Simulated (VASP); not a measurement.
Calculation: revTPSS meta-GGA, VASP's PBE PAW potentials (set 64) (plane waves; VASP 6.6.1).

A VASP calculation is set up with these files.

### POSCAR
```
Be
1
    1.1199861239    -1.9398727035     0.0000000000
    1.1199861239     1.9398727035     0.0000000000
    0.0000000000     0.0000000000     3.5176262772
Be
2
Direct
  0.3333330000   0.6666670000   0.2500000000
  0.6666670000   0.3333330000   0.7500000000
```

### KPOINTS
```
Automatic
0
gamma
  18 18 10
```

INCAR:
```
LWAVE  =  .False.
ISMEAR  =  1
LREAL  =  .False.
METAGGA  =  RTPSS
SIGMA  =  0.1   # width (eV)
SYSTEM  =  Be
ENCUT  =  520
LASPH  =  .True.
EDIFFG  =  -0.01
ISIF  =  4   # ions and shape, fixed volume
ALGO  =  Normal   # blocked Davidson
NELM  =  100
EDIFF  =  1E-7
LMIXTAU  =  .True.
PREC  =  Accurate
NSW  =  30   # most ionic steps
LCHARG  =  .False.
IBRION  =  2   # conjugate gradients
```

POTCAR, in this order: Be (PBE.64 set). Program: vasp_std.

The resulting files:

### OSZICAR
```
       N       E                     dE             d eps       ncg     rms          rms(c)
DAV:   1     0.495175013555E+02    0.49518E+02   -0.55123E+03  3462   0.202E+03
DAV:   2     0.235137943854E+02   -0.26004E+02   -0.24973E+02  5322   0.308E+02
DAV:   3     0.218493276769E+02   -0.16645E+01   -0.16390E+01  5328   0.771E+01
DAV:   4     0.217527688273E+02   -0.96559E-01   -0.95484E-01  5310   0.194E+01
DAV:   5     0.217453734114E+02   -0.73954E-02   -0.73912E-02  5328   0.440E+00    0.234E+00
DAV:   6    -0.852839060650E+01   -0.30274E+02   -0.97015E+01  5310   0.112E+03    0.119E+00
DAV:   7    -0.920414620848E+01   -0.67576E+00   -0.99218E-01  4968   0.244E+01    0.824E-01
DAV:   8    -0.778486256432E+01    0.14193E+01   -0.97571E+00  2718   0.639E+01    0.282E-01
DAV:   9    -0.957169947916E+01   -0.17868E+01   -0.36426E+00  2934   0.325E+01    0.942E-02
DAV:  10    -0.958369796923E+01   -0.11998E-01   -0.49275E-03  4608   0.861E-01    0.796E-02
DAV:  11    -0.958427215160E+01   -0.57418E-03   -0.82598E-04  2892   0.378E-01    0.436E-02
DAV:  12    -0.958571865391E+01   -0.14465E-02   -0.48054E-04  3048   0.323E-01    0.154E-02
DAV:  13    -0.958593774647E+01   -0.21909E-03   -0.34601E-05  3312   0.815E-02    0.118E-02
DAV:  14    -0.958592539445E+01    0.12352E-04   -0.36922E-06  3366   0.214E-02    0.289E-03
DAV:  15    -0.958593621956E+01   -0.10825E-04   -0.71592E-07  3060   0.130E-02    0.142E-03
DAV:  16    -0.958593681955E+01   -0.60000E-06   -0.13267E-07  2838   0.322E-03    0.573E-04
DAV:  17    -0.958593668331E+01    0.13624E-06   -0.41595E-09  1788   0.749E-04    0.257E-04
DAV:  18    -0.958593685398E+01   -0.17066E-06   -0.51026E-09  1662   0.691E-04    0.211E-05
DAV:  19    -0.958593678274E+01    0.71235E-07   -0.16698E-10  1614   0.191E-04
   1 F= -.95859368E+01 E0= -.95858985E+01  d E =-.958594E+01
       N       E                     dE             d eps       ncg     rms          rms(c)
DAV:   1    -0.958691065318E+01   -0.97380E-03   -0.10184E-02  3384   0.680E-01    0.386E-02
DAV:   2    -0.958689160615E+01    0.19047E-04   -0.48450E-05  3216   0.622E-02    0.228E-02
DAV:   3    -0.958688328719E+01    0.83190E-05   -0.88857E-06  3270   0.246E-02    0.945E-04
DAV:   4    -0.958688300431E+01    0.28288E-06   -0.81988E-07  3312   0.569E-03    0.525E-04
DAV:   5    -0.958688370878E+01   -0.70446E-06   -0.50011E-07  2922   0.473E-03    0.456E-04
DAV:   6    -0.958688366824E+01    0.40536E-07   -0.89955E-08  2082   0.219E-03
   2 F= -.95868837E+01 E0= -.95868278E+01  d E =-.946885E-03
```

OUTCAR:
```
------------------------ aborting loop because EDIFF is reached ----------------------------------------
  FORCE on cell =-STRESS in cart. coord.  units (eV):
  Direction    XX          YY          ZZ          XY          YZ          ZX
  --------------------------------------------------------------------------------------
  Total        0.3645055      0.3645055      0.3749481      0.0000000      0.0000000      0.0000000
  in kB       38.2075471     38.2075405     39.3021418      0.0000000      0.0000000      0.0000000
  external PRESSURE =      38.5724098 kB  Pullay stress =       0.0000000 kB
  volume of cell :       15.29
      direct lattice vectors                 reciprocal lattice vectors
     1.116961822 -1.934634457 -0.000000000     0.447642874 -0.258446756  0.000000000
     1.116961822  1.934634457  0.000000000     0.447642874  0.258446756  0.000000000
     0.000000000  0.000000000  3.536700821     0.000000000 -0.000000000  0.282749390
 POSITION                                       TOTAL-FORCE (eV/Angst)
 -----------------------------------------------------------------------------------
      1.11696      0.64488      0.88418         0.000000      0.000000      0.000000
      1.11696     -0.64488      2.65253        -0.000000      0.000000      0.000000
 -----------------------------------------------------------------------------------
    total drift:                               -0.000000     -0.000004      0.000005
  FREE ENERGIE OF THE ION-ELECTRON SYSTEM (eV)
  ---------------------------------------------------
  free  energy   TOTEN  =        -9.5868836682 eV

  energy  without entropy=       -9.5867160077  energy(sigma->0) =       -9.58682778

 reached required accuracy - stopping structural energy minimisation
```
(Selected blocks of OUTCAR.)

CONTCAR:
```
Be
   1.00000000000000
     1.1169618219832316   -1.9346344572442209   -0.0000000000000000
     1.1169618219832316    1.9346344572442209    0.0000000000000000
     0.0000000000000000    0.0000000000000000    3.5367008205734987
  Be
     2
Direct
     0.3333330000000032    0.6666669999999968    0.2500000000000000
     0.6666669999999968    0.3333330000000032    0.7500000000000000
```

OUTCAR:
```
 val. band max:        7.3680991771   @ k =   0.2778   0.2778   0.1000

 cond. band min:       7.5263520373   @ k =   0.3333   0.2778   0.3000


 Fermi energy:         7.5159637723

 k-point     1 :       0.0000    0.0000    0.0000
  band No.  band energies     occupation
      1      -4.3421      2.00000
      2       2.7026      2.00000
      3       8.3755     -0.00000
      4      24.0918      0.00000
      5      24.0919      0.00000
      6      26.9519      0.00000

 k-point     2 :       0.0556    0.0000    0.0000
  band No.  band energies     occupation
      1      -4.2507      2.00000
      2       2.8226      2.00000
      3       8.4036     -0.00000
      4      23.2874      0.00000
      5      23.4860      0.00000
      6      26.9667      0.00000

 k-point     3 :       0.1111    0.0000    0.0000
  band No.  band energies     occupation
      1      -3.9762      2.00000
      2       3.1823      2.00000
      3       8.4819     -0.00000
      4      21.3621      0.00000
      5      22.2993      0.00000
      6      26.9185      0.00000

 k-point     4 :       0.1667    0.0000    0.0000
  band No.  band energies     occupation
      1      -3.5185      2.00000
      2       3.7805      2.00000
      3       8.5860     -0.00000
      4      19.0300      0.00000
      5      21.0574      0.00000
      6      26.5981      0.00000

 k-point     5 :       0.2222    0.0000    0.0000
  band No.  band energies     occupation
      1      -2.8776      2.00000
      2       4.6152      2.00000
      3       8.6453     -0.00000
      4      16.7523      0.00000
      5      19.9232      0.00000
      6      24.9936      0.00000

 k-point     6 :       0.2778    0.0000    0.0000
  band No.  band energies     occupation
      1      -2.0549      2.00000
      2       5.6819      2.00000
      3       8.4803     -0.00000
      4      14.8931      0.00000
      5      18.9579      0.00000
      6      22.4985      0.00000
...
```

This is Be in the hcp structure, a metal: the space between the printed band edges comes from the finite k-mesh and isn't a band gap. This cell is one point of a volume scan, at 0.97 of the reference volume. Symmetry was kept, so distortions that lower it aren't found.
